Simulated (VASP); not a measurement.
A cell of Ni3Si (L1_2) near equilibrium:

```
CELL_PARAMETERS angstrom
      3.50357     0.00000     0.00000
      0.00000     3.50357     0.00000
      0.00000     0.00000     3.50357
ATOMIC_POSITIONS crystal
  Si 0.00000 0.00000 0.00000
  Ni 0.00000 0.50000 0.50000
  Ni 0.50000 0.00000 0.50000
  Ni 0.50000 0.50000 0.00000
```

Computed with PBE GGA, VASP's PBE PAW potentials (set 64) (plane waves; VASP).

```tsv
run	ΔE (meV/atom)	σxx	σyy	σzz	largest shear component, with its sign (GPa)	largest force (eV/Å)
as it is	0.0	0.47	0.47	0.47	0.00	0.000
after one change	8.2	-3.86	-8.29	-3.86	0.00	0.000
```
Stress is in GPa, positive when the cell is compressed.

### Question
Name the change that produced these shifts.
A) atom 4 (Ni) moved by 0.200 Å along z
B) uniaxial strain of +3.0 % along y
C) atom 4 (Ni) moved by 0.025 Å along y
D) biaxial strain of +4.0 % in the xz plane

### Answer
B, uniaxial strain of +3.0 % along y

The compound is Ni3Si in the L1_2 structure. The run is not spin-polarised, so no magnetic state was tried.
